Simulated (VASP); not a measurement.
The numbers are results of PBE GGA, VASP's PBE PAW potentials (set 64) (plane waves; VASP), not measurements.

The input files of a VASP run:

**POSCAR**
```
ZrS2
1.0
  1.6624196563  -2.8793957400   0.0000000000
  1.6624196563   2.8793957400   0.0000000000
  0.0000000000   0.0000000000   5.1170855459
Zr S
1 2
direct
  0.0000000000   0.0000000000   0.0000000000
  0.3333330000   0.6666670000   0.2991152712
  0.6666670000   0.3333330000   0.7008847288
```

**INCAR**
```
# general
SYSTEM   =  ZrS2
PREC     =  Accurate
ENCUT    =  500
LREAL    =  .FALSE.
LASPH    =  .TRUE.

# electronic loop
EDIFF    =  1E-6
NELM     =  100
ALGO     =  Normal
LMAXMIX  =  4

# smearing
ISMEAR   =  1
SIGMA    =  0.1

# functional
GGA      =  PE

# ions
IBRION   =  2
NSW      =  40
ISIF     =  3
EDIFFG   =  -0.02
PSTRESS  =  300

# output
LWAVE    =  .FALSE.
LCHARG   =  .FALSE.
```

### KPOINTS
```
K-points
0
Gamma
  11 11 6
```

POTCAR, in this order: Zr_sv S (PBE.64 set). Program: vasp_std.

Output of the run:

File OSZICAR:
```
       N       E                     dE             d eps       ncg     rms          rms(c)
DAV:   1     0.172368445845E+03    0.17237E+03   -0.12721E+04  2688   0.140E+03
DAV:   2    -0.126695089136E+02   -0.18504E+03   -0.18267E+03  3528   0.331E+02
DAV:   3    -0.211123643083E+02   -0.84429E+01   -0.83398E+01  4584   0.646E+01
DAV:   4    -0.212917719374E+02   -0.17941E+00   -0.17939E+00  3664   0.846E+00
DAV:   5    -0.212954300961E+02   -0.36582E-02   -0.36581E-02  4336   0.974E-01    0.242E+01
DAV:   6    -0.200848086046E+02    0.12106E+01   -0.51475E+00  3408   0.135E+01    0.120E+01
DAV:   7    -0.200054579218E+02    0.79351E-01   -0.95428E-01  3440   0.543E+00    0.424E+00
DAV:   8    -0.200119696830E+02   -0.65118E-02   -0.16692E-01  3624   0.244E+00    0.156E+00
DAV:   9    -0.200094275864E+02    0.25421E-02   -0.18857E-02  3648   0.105E+00    0.495E-01
DAV:  10    -0.200094389675E+02   -0.11381E-04   -0.21212E-03  3808   0.354E-01    0.104E-01
DAV:  11    -0.200094461325E+02   -0.71650E-05   -0.14457E-04  3224   0.858E-02    0.306E-02
DAV:  12    -0.200094544557E+02   -0.83232E-05   -0.37228E-05  3808   0.537E-02    0.155E-02
DAV:  13    -0.200094535071E+02    0.94857E-06   -0.28967E-06  3120   0.156E-02
   1 F= -.10836581E+02 E0= -.10836587E+02  d E =-.108366E+02
```

File OUTCAR:
```
------------------------ aborting loop because EDIFF is reached ----------------------------------------
  FORCE on cell =-STRESS in cart. coord.  units (eV):
  Direction    XX          YY          ZZ          XY          YZ          ZX
  --------------------------------------------------------------------------------------
  Total        9.1942650      9.1942678      9.1698075      0.0000000      0.0000000      0.0000000
  in kB      300.6996370    300.6997272    299.8997501      0.0000000      0.0000000      0.0000000
  external PRESSURE =       0.4330381 kB  Pullay stress =     300.0000000 kB
  volume of cell :       48.99
      direct lattice vectors                 reciprocal lattice vectors
     1.662419656 -2.879395740  0.000000000     0.300766415 -0.173647545  0.000000000
     1.662419656  2.879395740  0.000000000     0.300766415  0.173647545  0.000000000
     0.000000000  0.000000000  5.117085546     0.000000000  0.000000000  0.195423741
 POSITION                                       TOTAL-FORCE (eV/Angst)
 -----------------------------------------------------------------------------------
      0.00000      0.00000      0.00000        -0.000000      0.000000      0.000000
      1.66242      0.95980      1.53060         0.000000     -0.000000      0.005291
      1.66242     -0.95980      3.58649         0.000000      0.000000     -0.005291
 -----------------------------------------------------------------------------------
    total drift:                                0.000000     -0.000000      0.000000
  FREE ENERGIE OF THE ION-ELECTRON SYSTEM (eV)
  ---------------------------------------------------
  free  energy   TOTEN  =       -20.0094535071 eV

  energy  without entropy=      -20.0094709038  energy(sigma->0) =      -20.00945931
  enthalpy is  TOTEN    =       -10.8365807638 eV   P V=        9.1728727433

 reached required accuracy - stopping structural energy minimisation
```
(Selected blocks of OUTCAR.)

Without a dispersion term in the relaxation, distances and binding between the weakly bound layers, chains or molecules are unreliable, and so is what depends on them.

The compound is ZrS2 in the 1T layered structure. It was relaxed first under an external pressure of 30 GPa.
